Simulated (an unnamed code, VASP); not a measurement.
# Te2Pd: VASP beside the unnamed code, part 2 of 2

Aim: how closely do two programs agree when they are given the same cell, functional and k mesh? The cell is taken from a series of runs on this material, whose earlier steps may have relaxed, scaled, displaced or heated it; both programs get it as it stands.

VASP 6.6.1 and the unnamed code.

So far: Starting point; VASP: zone-centre phonons, PBEsol.

### Step 3. The unnamed code: zone-centre phonons, PBEsol

Level of this step: the unnamed code beside VASP: Kohn-Sham DFT, plane waves, PBEsol (unnamed code).

The unnamed code runs on its PAW soft_1 files.

The same cell, functional, mesh and smearing now go to the unnamed code, which takes its cutoff from its data sets.

The input, input.yaml:

```yaml
crystal:
  lattice:
    - [3.964364127, 0.0, 0.0]
    - [-1.9821820635, 3.3302428426, 0.0]
    - [0.0, 0.0, 30.424]
  atoms:
    - { symbol: Pd, position: [0.0, 0.0, 0.328687878] }
    - { symbol: Te, position: [0.3373461977, 0.6746923953, 0.374803133] }
    - { symbol: Te, position: [0.6626538023, 0.3253076047, 0.282572623] }
  periodic: [true, true, false]
kpoints:
  mp_grid: { grid: [12, 12, 1] }
hamiltonian:
  xc: pbesol
  pseudopotentials: { kind: paw, paw: { folder: soft_1 }, xc_functional: pbe }
scf:
  occupations: { method: gaussian, width: 0.02 }
output:
  eigenvalues: true
phonons:
  method: dfpt
```

Command:

```
$ dft run input.yaml --threads 4 --pin off --max-ram 16384MiB --backend cpu --events-out ev --progress --plain --runs-dir out
```

Numbers of over 12 decimals in the logs are rounded to 6 here.

Output:

```text
Warning: crystal.symmetry: narrowed to the stabiliser of the run's FFT grids — unitary ops 4 → 2. A phonons.method: dfpt run fills in the rows of the dynamical matrix that it does not solve by its symmetry operations, which is exact only for operations that map its FFT grids onto themselves: filled in by any other, the frequencies could depend on the order in which like atoms are typed, or, by more than the grids' own error, on where the crystal sits among the grids' points. Excluded: 2 operations. The run can therefore solve more perturbations, solve them on more k-points, or both, and cost more. [rest of the remark cut]
Engine: dft, x86_64-unknown-linux-gnu
Pseudopotentials: kind: paw
Pseudopotential: Pd, paw, valence charge 18, recommended cutoff 420 eV (normal), soft_1/Pd.paw
Pseudopotential: Te, paw, valence charge 16, recommended cutoff 420 eV (normal), soft_1/Te.paw
Functional definition: PBEsol
  exchange = pbesol_x
  correlation = pbesol_c
Crystal: 3 atoms, lattice volume = 401.667 Å³
Basis set: ecut = 420 eV, 7929 PW (Γ), exchange–correlation on 54×54×432 points (8 copies of the dense FFT grid, shifted against one another)
Bands: 30, of which v1, the nominal top of the filled ones, is band 25 counted from 1 (24 counted from 0)
Symmetry: 4 space group operations
k-points: 43 of 144 (irreducible under 2 space group operations, time reversal used)
Non-local potential: Pd, projectors of the file, l = 0: 2, l = 1: 2, l = 2: 2, l = 3: 1
Non-local potential: Te, projectors of the file, l = 0: 2, l = 1: 2, l = 2: 2, l = 3: 1
PAW form: soft (Blöchl's): semilocal exchange-correlation on the pseudo side does not see the compensation charge
PAW frozen core: Pd, regenerated for the run's functional, and the local potential with it (the file was generated under x = pbe(κ = 0.804, μ = 0.219515), c = pbe(β = 0.066725))
PAW frozen core: Te, regenerated for the run's functional, and the local potential with it (the file was generated under x = pbe(κ = 0.804, μ = 0.219515), c = pbe(β = 0.066725))
PAW one-centre angular grid: Pd, 590 points (default); XC on 64 Gauss nodes
PAW one-centre angular grid: Te, 590 points (default); XC on 64 Gauss nodes
Initial density: superposition of atomic densities (neutral atoms: chi_scale 0, normalization atom)
Initial wavefunctions: pseudopotential atomic-orbital guess
Functional: x = pbesol(κ = 0.804, μ = 0.123457), c = pbesol(β = 0.046)
SCF iter   1: F=—  HF=-20714.123585 eV  |F-HF|=—  |Δ(HF+E_count)|=         —  Δρ=6.49e-2  dr2=2.54e1  ethr=3.10e-3  ⟨swp⟩=19.3  Hψ=10378  notcnv=0
preconditioner: auto → Resta (q_TF=auto, 1.928 Å⁻¹)  ε∞=2.2  [insulator: Δε(μ)=1.089 eV  Ē_g=7.943 eV  σ=0.020 eV  W_gap=1.00  n_scr=44 (ndim 8)  ℏωp=8.7 eV  f_vac=0.771  D(μ)=0.00/eV (n_scr^D=0)  ε∞_Penn≈2.2  vacuum switching on, ρ_ref=4.6e-3 e/Å³]
SCF iter   2: F=—  HF=-20716.064239 eV  |F-HF|=—  |Δ(HF+E_count)|=    1.94e0  Δρ=6.52e-2  dr2=2.61e1  ethr=3.10e-3  ⟨swp⟩=6.7  Hψ=4441  notcnv=0  defer=45
preconditioner: auto → LDOS  [metal: Δε(μ)=0.029 eV  Ē_g=10.082 eV  σ=0.020 eV  W_gap=0.50  n_scr=44 (ndim 8)  ℏωp=8.7 eV  f_vac=0.774  D(μ)=2.26/eV (n_scr^D=8)  β→1.0]
SCF iter   3: F=—  HF=-20710.685498 eV  |F-HF|=—  |Δ(HF+E_count)|=    5.38e0  Δρ=1.12e-2  dr2=9.92e-1  ethr=3.10e-3  ⟨swp⟩=4.9  Hψ=3821  notcnv=0  defer=35
SCF iter   4: F=—  HF=-20710.524859 eV  |F-HF|=—  |Δ(HF+E_count)|=   1.61e-1  Δρ=2.36e-3  dr2=2.04e-2  ethr=1.98e-3  ⟨swp⟩=3.7  Hψ=2544  notcnv=0  defer=41
SCF iter   5: F=—  HF=-20710.518611 eV  |F-HF|=—  |Δ(HF+E_count)|=   6.25e-3  Δρ=5.37e-4  dr2=1.84e-3  ethr=4.09e-5  ⟨swp⟩=4.5  Hψ=2919  notcnv=0  defer=41
SCF iter   6: F=—  HF=-20710.518490 eV  |F-HF|=—  |Δ(HF+E_count)|=   1.21e-4  Δρ=3.69e-4  dr2=7.71e-4  ethr=3.67e-6  ⟨swp⟩=3.5  Hψ=3081  notcnv=0  defer=41
SCF iter   7: F=—  HF=-20710.518393 eV  |F-HF|=—  |Δ(HF+E_count)|=   9.72e-5  Δρ=8.71e-5  dr2=3.83e-5  ethr=1.54e-6  ⟨swp⟩=2.7  Hψ=1977  notcnv=0  defer=41
SCF iter   8: F=—  HF=-20710.518406 eV  |F-HF|=—  |Δ(HF+E_count)|=   1.38e-5  Δρ=7.59e-5  dr2=4.07e-5  ethr=7.66e-8  ⟨swp⟩=3.2  Hψ=2843  notcnv=0  defer=41
SCF iter   9: F=—  HF=-20710.518400 eV  |F-HF|=—  |Δ(HF+E_count)|=   6.59e-6  Δρ=1.17e-5  dr2=6.18e-7  ethr=7.66e-8  ⟨swp⟩=2.4  Hψ=1784  notcnv=0  defer=41
SCF iter  10: F=—  HF=-20710.518478 eV  |F-HF|=—  |Δ(HF+E_count)|=   7.81e-5  Δρ=3.73e-6  dr2=7.44e-8  ethr=1.24e-9  ⟨swp⟩=3.6  Hψ=3030  notcnv=0  defer=41
SCF iter  11: F=—  HF=-20710.518478 eV  |F-HF|=—  |Δ(HF+E_count)|=   3.11e-9  Δρ=9.07e-7  dr2=5.07e-9  ethr=1.49e-10  ⟨swp⟩=3.4  Hψ=2669  notcnv=0  defer=41
SCF iter  12: F=—  HF=-20710.518478 eV  |F-HF|=—  |Δ(HF+E_count)|=  8.44e-10  Δρ=2.42e-7  dr2=3.06e-10  ethr=1.01e-11  ⟨swp⟩=3.5  Hψ=2697  notcnv=0  defer=41
SCF iter  13: F=-20710.518478 eV  HF=-20710.518478 eV  |F-HF|=1.20e-10  |Δ(HF+E_count)|=   1.90e-9  Δρ=3.91e-8  dr2=5.68e-12  ethr=1.00e-12  ⟨swp⟩=22.3  Hψ=10918  notcnv=0
SCF 1 converged in 13 iterations: F = -20710.518478 eV  dr2 = 5.68e-12
  greatest PAW one-centre occupation: 0.999 electrons in one spin orbital (limit 2), on the Pd atom at site 0 (counted from 0), in its partial waves of l = 0
DFPT response loops at Γ: preconditioner auto → none (partly filled bands, converged f_vac=0.774); β = 0.50; Broyden in place of MSR1
SCF converged after 13 iterations
Free energy (F): -20710.518478 eV
Harris-Foulkes:  -20710.518478 eV  (|F-HF|=1.20e-10)
Internal energy: -20710.518062 eV  (E = F + TS)
E sigma→0 (E₀):  -20710.518270 eV
Entropy (-TS):   -0.000416 eV (-0.139 meV/atom)
Fermi energy:    -4.435458 eV
--- Per-component energies (eV) ---
  E_band       = -1555.002179
  E_kinetic    = 793.936531
  E_local      = -111687.731932  (includes V_loc(G=0)·N_el)
  E_nonlocal   = 507.386169
  E_hartree    = 55213.795152
  E_xc         = -381.467450
  E_vxc        = -379.484269  (∫ρ·V_xc dr)
  E_paw        = -12930.962303  (= ΣΔE_a)
  E_vpaw       = -1216.699663  (= ΣTr[D̂ρ^β])
  E_aug_tail   = 0.000384  (compensation charges beyond the density's cutoff)
  E_ewald      = 47773.473239
  E_core_change = 1.052148  (= ΣΔE_core)
  E_smearing   = -0.000416  (= −TS)
  E_closure    = 0.000000  (closes the sum)
  Σ components = -20710.518478   (vs F -20710.518478, Δ=0.00e0)
--- Band table (eV; the first three rows and the last of 43) ---
  k-point 0: bands = [... 21 lower, -6.7781, -5.4795, -4.5681, -4.3106, -2.6977, -2.6787, -0.6636 (-0.6648°), -0.5202, ... 1 higher]
  k-point 1: bands = [... 21 lower, -6.8350, -5.3510, -4.7014, -4.6749, -3.1934, -2.7975, -0.5171 (-0.5187°), -0.3281, ... 1 higher]
  k-point 2: bands = [... 21 lower, -7.0272, -5.4841, -5.0509, -5.0043, -4.0770, -2.9657, -0.2032 (-0.2052°), -0.0592, ... 1 higher]
  k-point 42: bands = [... 21 lower, -7.8912, -7.1846, -6.8933, -5.9540, -4.4047, -3.5334, 0.5379 (0.5379°), 0.6833, ... 1 higher]
  ° read free of the cell's end (the report's vacuum.weakly_bound_levels)
--- Phonons (Γ-DFPT): 9 representative perturbations + reference, on 43 of 144 k-points (Σ response iterations 39) ---
  ASR residual: 1.298e-4 → 0.000e0 eV/Å²; symmetrization residual: 2.129e-5 eV/Å²
  The last average, over the group as it would stand without the narrowing to the FFT grids, took up to 6.451e-6 eV/Å² of the zone centre's force constants
  ASR residual per site (eV/Å²): 1.30e-4 4.54e-5 3.94e-5
  Γ frequencies (cm⁻¹): 0.00 0.00 0.00 115.19 118.30 131.69 205.71 205.95 209.82
  non-analytic LO–TO correction: not included (Born effective charges unavailable; polar crystals: no LO–TO splitting at Γ)
```

Run time: 55 s. Hardware: 4 threads of AMD EPYC 9R45 (Zen 5), shared host; peak memory 1.9 GiB.

In the SCF lines HF is the Harris–Foulkes energy and dr2 the Hartree energy of the density residual, in eV; the loop may stop once dr2 is under the threshold and the program's other checks hold. Hψ counts applications of the Hamiltonian.

### Step 4. Comparison

Known differences besides the potentials themselves: the unnamed code cuts the interaction across the vacuum, VASP repeats the sheet without a dipole correction; the data sets hold 50 valence electrons in the unnamed code (on its PAW soft_1 files) and 22 in VASP; the cutoff is 420 eV in the unnamed code and 500 eV in VASP; the unnamed code makes its cores anew for this functional, VASP keeps those of its PBE data sets. Total energies have different zeros and are not compared.

Both answers:

| quantity | unnamed code | VASP | difference |
| --- | --- | --- | --- |
| optical mode 1 (cm⁻¹) | 115.2 | 114.2 | +0.86 % |
| optical mode 2 (cm⁻¹) | 118.3 | 116.5 | +1.57 % |
| optical mode 3 (cm⁻¹) | 131.7 | 130.8 | +0.65 % |
| optical mode 4 (cm⁻¹) | 205.7 | 205.3 | +0.19 % |
| optical mode 5 (cm⁻¹) | 205.9 | 205.6 | +0.17 % |
| optical mode 6 (cm⁻¹) | 209.8 | 209.6 | +0.12 % |

Modes are paired by rising frequency, not by their patterns, so a pair may set unlike modes beside each other; they are those without the splitting of longitudinal modes. Where the cell holds vacuum, a pressure given here is an average over it and none of the material.

### Step 5. Results

* r.m.s. difference of the optical zone-centre modes, each program's sorted by frequency (zone-centre phonons, PBEsol): 0.95 cm⁻¹
* difference in optical mode 2 (zone-centre phonons, PBEsol): +1.6 %

**Reading.** The r.m.s. difference of the optical zone-centre modes, each program's sorted by frequency is 0.95 cm⁻¹ (zone-centre phonons, PBEsol). The data sets hold unlike numbers of valence electrons (50 in the unnamed code and 22 in VASP), so part of the differences may come from the potentials. Among the rows given in per cent, the largest difference of the zone-centre phonons, PBEsol pair is in optical mode 2, +1.6 %. Such differences can come from data sets, numerical settings and the points named under the comparisons, not from the functional's error against experiment.

[Lines on the potential files, build, host, timing and source positions are cut from VASP's logs without a mark.]

[Logs are printed without paths, hosts, clocks, repeated set-up lines and the standing remarks that a program may print on its own settings, such as how far it seeks lower states.]

[Hosts, paths, dates, database ids (printed as entryN), source tags and the programs' standing remarks are cut or masked in the printed files.]

[VASP runs that did not converge can be left out without a line of their own.]
